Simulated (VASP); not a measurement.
# H on Ni(100): which site?, part 2 of 7

Where does H sit on Ni(100), and how strongly does it bind?

VASP 6.6.1, plane waves and PAW; the level of theory is named at each step.

So far. Step 3 (The bulk reference, job self-consistent run, k-mesh …): The run ends at a pressure of 0.15 GPa.

### 4. Relaxing the slab

This step: PBE, spin-polarised from a ferromagnetic start; plane waves and PAW (Ni) (VASP 6.6.1).

System of this step: Ni(100). The cell holds 16 atoms: 16 Ni. Cell: a = 4.972 Å, b = 4.972 Å, c = 20.274 Å, α = 90.0°, β = 90.0°, γ = 90.0°. It derives from Ni. 4 layers of fcc Ni, cut at this functional's lattice. Vacuum lies along c.

The free atoms relax, while those held by selective dynamics keep their cut positions.

Input file INCAR:

```
SYSTEM = Ni
PREC = Normal
ENCUT = 320
EDIFF = 1E-05
NELM = 120
ISMEAR = 1
SIGMA = 0.15
LREAL = Auto
ALGO = Fast
GGA = PE
NBANDS = 117
ISPIN = 2
MAGMOM = 1 1 1 1 1 1 1 1 1 1 1 1 1 1 1 1
LASPH = .TRUE.
LMAXMIX = 4
LORBIT = 11
LWAVE = .FALSE.
LCHARG = .FALSE.
KPAR = 2
NCORE = 2
IBRION = 2
NSW = 40
ISIF = 2
EDIFFG = -0.03
POTIM = 0.4
MAXMIX = 40
IDIPOL = 3
LDIPOL = .TRUE.
DIPOL = 0.5 0.5 0.5
```

Input file POSCAR:

```
Ni
1.0
    4.9723391484      0.0000000000      0.0000000000
    0.0000000000      4.9723391484      0.0000000000
    0.0000000000      0.0000000000     20.2739620953
Ni
16
Selective dynamics
Direct
    0.2500000000      0.2500000000      0.3699326200  F F F
    0.7500000000      0.2500000000      0.3699326200  F F F
    0.2500000000      0.7500000000      0.3699326200  F F F
    0.7500000000      0.7500000000      0.3699326200  F F F
    0.0000000000      0.0000000000      0.4566442100  F F F
    0.5000000000      0.0000000000      0.4566442100  F F F
    0.0000000000      0.5000000000      0.4566442100  F F F
    0.5000000000      0.5000000000      0.4566442100  F F F
    0.2500000000      0.2500000000      0.5433557900  T T T
    0.7500000000      0.2500000000      0.5433557900  T T T
    0.2500000000      0.7500000000      0.5433557900  T T T
    0.7500000000      0.7500000000      0.5433557900  T T T
    0.0000000000      0.0000000000      0.6300673800  T T T
    0.5000000000      0.0000000000      0.6300673800  T T T
    0.0000000000      0.5000000000      0.6300673800  T T T
    0.5000000000      0.5000000000      0.6300673800  T T T
```

Input file KPOINTS:

```
Automatic mesh
0
Gamma
5 5 1
0 0 0
```

PAW data sets: Ni (PBE family, release 64).

Started as:

```console
$ mpirun -np 4 vasp_std
```

Log:

```text
[banner, memory and clock lines left out]
running    4 mpi-ranks, on    1 nodes
 distrk:  each k-point on    2 cores,    2 groups
 distr:  one band on    2 cores,    1 groups

 POSCAR found type information on POSCAR Ni
 POSCAR found :  1 types and      16 ions
 LDA part: xc-table for (Slater+PW92), standard interpolation
 POSCAR, INCAR and KPOINTS ok, starting setup
 FFT: planning ... GRIDC
 FFT: planning ... GRID_SOFT
 FFT: planning ... GRID
 WAVECAR not read
 entering main loop
       N       E                     dE             d eps       ncg     rms          rms(c)
DAV:   1     0.993128688725E+03    0.99313E+03   -0.53317E+04  2816   0.105E+03
DAV:   2    -0.845541358425E+01   -0.10016E+04   -0.93948E+03  2808   0.280E+02
DAV:   3    -0.929806369848E+02   -0.84525E+02   -0.76959E+02  3013   0.110E+02
DAV:   4    -0.949473469044E+02   -0.19667E+01   -0.19569E+01  3048   0.197E+01
DAV:   5    -0.949932277906E+02   -0.45881E-01   -0.45878E-01  4145   0.180E+00    0.360E+01
RMM:   6    -0.931175042911E+02    0.18757E+01   -0.13466E+02  2822   0.594E+01    0.459E+01
RMM:   7    -0.981782203803E+02   -0.50607E+01   -0.37131E+01  2831   0.251E+01    0.531E+01
RMM:   8    -0.807473679876E+02    0.17431E+02   -0.12425E+01  2823   0.176E+01    0.179E+01
RMM:   9    -0.801840282962E+02    0.56334E+00   -0.27676E+00  2844   0.761E+00    0.227E+01
RMM:  10    -0.810770664623E+02   -0.89304E+00   -0.68696E-01  2835   0.341E+00    0.288E+01
RMM:  11    -0.794800163075E+02    0.15971E+01   -0.26985E-01  2842   0.224E+00    0.707E+00
RMM:  12    -0.796659502549E+02   -0.18593E+00   -0.23378E-01  2835   0.207E+00    0.450E+00
RMM:  13    -0.796403964305E+02    0.25554E-01   -0.88826E-02  2841   0.135E+00    0.468E+00
RMM:  14    -0.796916459274E+02   -0.51249E-01   -0.38341E-02  2838   0.892E-01    0.226E+00
RMM:  15    -0.800450827124E+02   -0.35344E+00   -0.66377E-02  2867   0.760E-01    0.248E+00
RMM:  16    -0.803194422570E+02   -0.27436E+00   -0.59968E-02  2897   0.511E-01    0.153E+00
RMM:  17    -0.805296142875E+02   -0.21017E+00   -0.45165E-02  2927   0.375E-01    0.130E+00
RMM:  18    -0.806229284393E+02   -0.93314E-01   -0.11368E-02  2887   0.215E-01    0.111E+00
RMM:  19    -0.807138684654E+02   -0.90940E-01   -0.18513E-02  2919   0.259E-01    0.260E-01
RMM:  20    -0.807361442362E+02   -0.22276E-01   -0.45061E-03  2844   0.152E-01    0.612E-01
RMM:  21    -0.807450801431E+02   -0.89359E-02   -0.13092E-03  2826   0.935E-02    0.502E-01
RMM:  22    -0.807515303806E+02   -0.64502E-02   -0.82206E-04  2834   0.688E-02    0.945E-02
RMM:  23    -0.807573898512E+02   -0.58595E-02   -0.31402E-04  2756   0.481E-02    0.462E-02
RMM:  24    -0.807636659857E+02   -0.62761E-02   -0.26122E-04  2604   0.350E-02    0.833E-02
RMM:  25    -0.807675710340E+02   -0.39050E-02   -0.16919E-04  2386   0.265E-02    0.305E-02
RMM:  26    -0.807702984712E+02   -0.27274E-02   -0.12932E-04  2172   0.218E-02    0.470E-02
RMM:  27    -0.807711830047E+02   -0.88453E-03   -0.21500E-05  1868   0.109E-02    0.754E-03
RMM:  28    -0.807717410578E+02   -0.55805E-03   -0.16487E-05  1796   0.788E-03    0.902E-03
RMM:  29    -0.807721243438E+02   -0.38329E-03   -0.15384E-05  1797   0.724E-03    0.432E-03
RMM:  30    -0.807722377287E+02   -0.11338E-03   -0.37092E-06  1557   0.445E-03    0.354E-03
RMM:  31    -0.807722744619E+02   -0.36733E-04   -0.86256E-07  1279   0.288E-03    0.293E-03
RMM:  32    -0.807722877097E+02   -0.13248E-04   -0.34402E-07  1160   0.231E-03    0.248E-03
RMM:  33    -0.807722932390E+02   -0.55292E-05   -0.14314E-07   895   0.183E-03
   1 F= -.80772293E+02 E0= -.80774227E+02  d E =-.807723E+02  mag=    11.7205
 curvature:   0.00 expect dE= 0.000E+00 dE for cont linesearch  0.000E+00
 trial: gam= 0.00000 g(F)=  0.337E-01 g(S)=  0.000E+00 ort = 0.000E+00 (trialstep = 0.100E+01)
 search vector abs. value=  0.337E-01
 bond charge predicted
       N       E                     dE             d eps       ncg     rms          rms(c)
DAV:   1    -0.807902888212E+02   -0.18001E-01   -0.57330E+00  2920   0.642E+00    0.622E-01
RMM:   2    -0.807965159615E+02   -0.62271E-02   -0.54885E-02  2815   0.127E+00    0.495E-01
RMM:   3    -0.807983241303E+02   -0.18082E-02   -0.92821E-03  2840   0.372E-01    0.349E-01
RMM:   4    -0.807982269112E+02    0.97219E-04   -0.13156E-03  2848   0.166E-01    0.251E-01
RMM:   5    -0.807983867697E+02   -0.15986E-03   -0.37946E-04  2812   0.830E-02    0.100E-01
RMM:   6    -0.807984276544E+02   -0.40885E-04   -0.10903E-04  2800   0.447E-02    0.282E-02
RMM:   7    -0.807984606987E+02   -0.33044E-04   -0.32560E-05  2092   0.201E-02    0.125E-02
RMM:   8    -0.807984698884E+02   -0.91897E-05   -0.62409E-06  1672   0.107E-02
   2 F= -.80798470E+02 E0= -.80799639E+02  d E =-.261766E-01  mag=    11.7203
 trial-energy change:   -0.026177  1 .order   -0.026101   -0.033725   -0.018476
 step:   2.1389(harm=  2.2117)  dis= 0.03093  next Energy=   -80.809103 (dE=-0.368E-01)
 bond charge predicted
       N       E                     dE             d eps       ncg     rms          rms(c)
DAV:   1    -0.807990376012E+02   -0.57690E-03   -0.74396E+00  2863   0.731E+00    0.710E-01
RMM:   2    -0.808077613552E+02   -0.87238E-02   -0.67343E-02  2818   0.142E+00    0.133E-01
RMM:   3    -0.808093535081E+02   -0.15922E-02   -0.10997E-02  2837   0.405E-01    0.900E-02
RMM:   4    -0.808095580703E+02   -0.20456E-03   -0.14893E-03  2877   0.166E-01    0.558E-02
RMM:   5    -0.808096731504E+02   -0.11508E-03   -0.48843E-04  2835   0.804E-02    0.293E-02
RMM:   6    -0.808097106630E+02   -0.37513E-04   -0.89164E-05  2567   0.387E-02    0.126E-02
RMM:   7    -0.808097239091E+02   -0.13246E-04   -0.31351E-05  2090   0.194E-02    0.142E-02
RMM:   8    -0.808097269822E+02   -0.30731E-05   -0.63375E-06  1624   0.102E-02
   3 F= -.80809727E+02 E0= -.80809952E+02  d E =-.374337E-01  mag=    11.7193
 curvature:  -1.10 expect dE=-0.442E-04 dE for cont linesearch -0.962E-05
 trial: gam=-0.01491 g(F)=  0.401E-04 g(S)=  0.000E+00 ort = 0.543E-03 (trialstep = 0.123E+01)
 search vector abs. value=  0.314E-04
 reached required accuracy - stopping structural energy minimisation
```

Run time: 3.2 min. Hardware: 4 MPI ranks of Intel Xeon Platinum 8259CL at 2.50GHz (Skylake/Cascade Lake), shared host; peak memory 1.1 GiB; 12 min of CPU time.

OUTCAR, selected parts (step 4):

```text
  LATTYP: Found a simple tetragonal cell.
 ALAT       =     4.9723391484
 C/A-ratio  =     4.0773490082

 Subroutine GETGRP returns: Found 16 space group operations
 (whereof  8 operations were pure point group operations)

The static configuration has the point symmetry C_4v.
 The point group associated with its full space group is D_4h.

 Found      6 irreducible k-points:

   k-points           NKPTS =      6   k-points in BZ     NKDIM =      6   number of bands    NBANDS=    117

   dimension x,y,z NGX =    24 NGY =   24 NGZ =   90
   dimension x,y,z NGXF=    48 NGYF=   48 NGZF=  180

   ENCUT  =  320.0 eV  23.52 Ry    4.85 a.u.   7.25  7.25 29.57*2*pi/ulx,y,z

   NELECT =     160.0000    total number of electrons

 dipolmoment           0.000000      0.000000      0.000391 electrons x Angstroem

 E-fermi :   0.1372

 spin component 1
 k-point     1 :       0.0000    0.0000    0.0000
  band No.  band energies     occupation
    ...
     79      -0.4551      1.00000
     80      -0.4233      1.00000
     81      -0.3848      1.00000
     82      -0.1091      1.02113
     83      -0.0835      1.02892
     84       0.2914     -0.02778
     85       0.7251     -0.00000
     86       0.7251     -0.00000
     87       0.7316     -0.00000
     88       0.7316     -0.00000
    ...

 k-point     2 :       0.2000    0.0000    0.0000
  band No.  band energies     occupation
    ...
     81      -0.4834      1.00000
     82      -0.4304      1.00000
     83      -0.2881      1.00023
     84      -0.2728      1.00038
     85      -0.2041      1.00297
     86       0.7820     -0.00000
     87       1.0783     -0.00000
     88       1.2114     -0.00000
     89       1.2157     -0.00000
     90       1.4063     -0.00000
    ...

 k-point     3 :       0.4000    0.0000    0.0000
  band No.  band energies     occupation
    ...
     81      -0.4667      1.00000
     82      -0.4560      1.00000
     83      -0.4518      1.00000
     84      -0.4486      1.00000
     85      -0.3815      1.00001
     86       0.3012     -0.03229
     87       1.7219     -0.00000
     88       1.7471     -0.00000
     89       1.7595     -0.00000
     90       2.4408     -0.00000
    ...

 k-point     4 :       0.2000    0.2000    0.0000
  band No.  band energies     occupation
    ...
     83      -0.3491      1.00002
     84      -0.1345      1.01401
     85      -0.1345      1.01401
     86      -0.0022      1.01615
     87      -0.0022      1.01615
     88       1.1761     -0.00000
     89       1.5199     -0.00000
     90       1.5891     -0.00000
     91       1.5891     -0.00000
     92       2.9052     -0.00000
    ...

  Total       -7.3190579     -7.3190579     -2.5908418      0.0000000      0.0000000      0.0000000
  in kB      -23.3940628    -23.3940628     -8.2811634      0.0000000      0.0000000      0.0000000
  external PRESSURE =     -18.3564297 kB  Pullay stress =       0.0000000 kB

  energy-cutoff  :      320.00
  volume of cell :      501.26
      direct lattice vectors                 reciprocal lattice vectors
     4.972339148  0.000000000  0.000000000     0.201112589  0.000000000  0.000000000
     0.000000000  4.972339148  0.000000000     0.000000000  0.201112589  0.000000000
     0.000000000  0.000000000 20.273962095     0.000000000  0.000000000  0.049324350

 POSITION                                       TOTAL-FORCE (eV/Angst)
 -----------------------------------------------------------------------------------
      1.24308      1.24308      7.50000        -0.000000     -0.000000      0.290916
      3.72925      1.24308      7.50000         0.000000      0.000000      0.290916
      1.24308      3.72925      7.50000         0.000000      0.000000      0.290916
      3.72925      3.72925      7.50000         0.000000      0.000000      0.290916
      0.00000      0.00000      9.25799         0.000000      0.000000     -0.272506
      2.48617      0.00000      9.25799        -0.000000      0.000000     -0.272506
      0.00000      2.48617      9.25799        -0.000000      0.000000     -0.272506
      2.48617      2.48617      9.25799         0.000000      0.000000     -0.272506
      1.24308      1.24308     11.04691         0.000000     -0.000000     -0.002488
      3.72925      1.24308     11.04691        -0.000000     -0.000000     -0.002488
      1.24308      3.72925     11.04691        -0.000000     -0.000000     -0.002488
      3.72925      3.72925     11.04691        -0.000000      0.000000     -0.002488
      0.00000      0.00000     12.75090         0.000000      0.000000     -0.015922
      2.48617      0.00000     12.75090        -0.000000     -0.000000     -0.015922
      0.00000      2.48617     12.75090         0.000000     -0.000000     -0.015922
      2.48617      2.48617     12.75090        -0.000000     -0.000000     -0.015922
 -----------------------------------------------------------------------------------
    total drift:                                0.000000      0.000000      0.098342

  FREE ENERGIE OF THE ION-ELECTRON SYSTEM (eV)
  ---------------------------------------------------
  free  energy   TOTEN  =       -80.8097269822 eV

  energy  without entropy=      -80.8104010804  energy(sigma->0) =      -80.80995168

 vacuum level on the upper side and lower side of the slab         4.414         4.380

 total charge
# of ion       s       p       d       tot
------------------------------------------
    1        0.473   0.340   8.300   9.113
    2        0.473   0.340   8.300   9.113
    3        0.473   0.340   8.300   9.113
    4        0.473   0.340   8.300   9.113
    5        0.493   0.492   8.292   9.277
    6        0.493   0.492   8.292   9.277
    7        0.493   0.492   8.292   9.277
    8        0.493   0.492   8.292   9.277
    9        0.500   0.507   8.297   9.303
   10        0.500   0.507   8.297   9.303
   11        0.500   0.507   8.297   9.303
   12        0.500   0.507   8.297   9.303
   13        0.481   0.353   8.308   9.142
   14        0.481   0.353   8.308   9.142
   15        0.481   0.353   8.308   9.142
   16        0.481   0.353   8.308   9.142
--------------------------------------------------
tot          7.786   6.766 132.788 147.340

 magnetization (x)
# of ion       s       p       d       tot
------------------------------------------
    1       -0.001  -0.018   0.796   0.777
    2       -0.001  -0.018   0.796   0.777
    3       -0.001  -0.018   0.796   0.777
    4       -0.001  -0.018   0.796   0.777
    5       -0.006  -0.025   0.756   0.725
    6       -0.006  -0.025   0.756   0.725
    7       -0.006  -0.025   0.756   0.725
    8       -0.006  -0.025   0.756   0.725
    9       -0.006  -0.025   0.757   0.726
   10       -0.006  -0.025   0.757   0.726
   11       -0.006  -0.025   0.757   0.726
   12       -0.006  -0.025   0.757   0.726
   13       -0.001  -0.019   0.790   0.770
   14       -0.001  -0.019   0.790   0.770
   15       -0.001  -0.019   0.790   0.770
   16       -0.001  -0.019   0.790   0.770
--------------------------------------------------
tot         -0.058  -0.349  12.396  11.988

[... 1 part as in an earlier step ...]

[... 11 further parts left out ...]
```

CONTCAR:

```
Ni
   1.00000000000000
     4.9723391483999997    0.0000000000000000    0.0000000000000000
     0.0000000000000000    4.9723391483999997    0.0000000000000000
     0.0000000000000000    0.0000000000000000   20.2739620952999999
  Ni
    16
Selective dynamics
Direct
     0.2500000000000000    0.2500000000000000    0.3699326200000002   F   F   F
     0.7500000000000000    0.2500000000000000    0.3699326200000002   F   F   F
     0.2500000000000000    0.7500000000000000    0.3699326200000002   F   F   F
     0.7500000000000000    0.7500000000000000    0.3699326200000002   F   F   F
     0.0000000000000000    0.0000000000000000    0.4566442100000003   F   F   F
     0.5000000000000000    0.0000000000000000    0.4566442100000003   F   F   F
     0.0000000000000000    0.5000000000000000    0.4566442100000003   F   F   F
     0.5000000000000000    0.5000000000000000    0.4566442100000003   F   F   F
     0.2500000000000000    0.2500000000000000    0.5448814621777928   T   T   T
     0.7500000000000000    0.2500000000000000    0.5448814621777928   T   T   T
     0.2500000000000000    0.7500000000000000    0.5448814621777928   T   T   T
     0.7500000000000000    0.7500000000000000    0.5448814621777928   T   T   T
     0.0000000000000000    0.0000000000000000    0.6289298139358609   T   T   T
     0.5000000000000000    0.0000000000000000    0.6289298139358609   T   T   T
     0.0000000000000000    0.5000000000000000    0.6289298139358609   T   T   T
     0.5000000000000000    0.5000000000000000    0.6289298139358609   T   T   T
```

The magnetic state follows from one typed start and may not be the lowest. The run keeps the 8 symmetry operations of its start, so it cannot find a distortion of lower symmetry.

Step by step:

| step | energy less that of the first step (eV) | largest force (eV/Å) |
| --- | --- | --- |
| 1 | 0.0000 | 0.3747 |
| 2 | -0.0262 | 0.2005 |
| 3 | -0.0374 | 0.0159 |

The atoms that moved most (Å):

```
atom     dx     dy      dz  length
Ni12  0.000  0.000   0.031   0.031
Ni11  0.000  0.000   0.031   0.031
Ni10  0.000  0.000   0.031   0.031
 Ni9  0.000  0.000   0.031   0.031
Ni16  0.000  0.000  -0.023   0.023
Ni15  0.000  0.000  -0.023   0.023
Ni14  0.000  0.000  -0.023   0.023
Ni13  0.000  0.000  -0.023   0.023
```

The relaxed structure:

```xyz
16
Lattice="4.9723 0.0000 0.0000 0.0000 4.9723 0.0000 0.0000 0.0000 20.2740" Properties=species:S:1:pos:R:3
Ni    1.2431    1.2431    7.5000
Ni    3.7293    1.2431    7.5000
Ni    1.2431    3.7293    7.5000
Ni    3.7293    3.7293    7.5000
Ni    0.0000    0.0000    9.2580
Ni    2.4862    0.0000    9.2580
Ni    0.0000    2.4862    9.2580
Ni    2.4862    2.4862    9.2580
Ni    1.2431    1.2431   11.0469
Ni    3.7293    1.2431   11.0469
Ni    1.2431    3.7293   11.0469
Ni    3.7293    3.7293   11.0469
Ni    0.0000    0.0000   12.7509
Ni    2.4862    0.0000   12.7509
Ni    0.0000    2.4862   12.7509
Ni    2.4862    2.4862   12.7509
```

This step gave:

| Item | Value |
| --- | --- |
| electronic cycles | 49 |
| electrons | 160 |
| free energy (TOTEN) | -80.8097 eV |
| energy at zero smearing | -80.8100 eV |
| Fermi energy | 0.1372 eV |
| moment of the cell, from the last line of the log | 11.72 μB |
| dipole moment | 0, 0, 3.91e-4 e·Å |

Spin moment in the PAW sphere by atom:

```csv
atom,spin moment in the PAW sphere (μB)
Ni1,0.777
Ni2,0.777
Ni3,0.777
Ni4,0.777
Ni5,0.725
Ni6,0.725
Ni7,0.725
Ni8,0.725
Ni9,0.726
Ni10,0.726
Ni11,0.726
Ni12,0.726
Ni13,0.770
Ni14,0.770
Ni15,0.770
Ni16,0.770
```

The run ended after 3 ionic steps, 0.037 eV below its first step, once the forces on the free atoms met EDIFFG = -0.03.

(Part 2 of 7 ends here.)

[Lines on the potential files, build, host, timing and source positions are cut from VASP's logs without a mark.]

[Logs are printed without paths, hosts, clocks, repeated set-up lines and the standing remarks that a program may print on its own settings, such as how far it seeks lower states.]

[Hosts, paths, dates, database ids (printed as entryN), source tags and the programs' standing remarks are cut or masked in the printed files.]

[Runs that stopped without an error message from VASP are left out.]

[In band tables of VASP the shares of atoms and orbitals are scaled to a sum of 1 inside the atoms' spheres.]
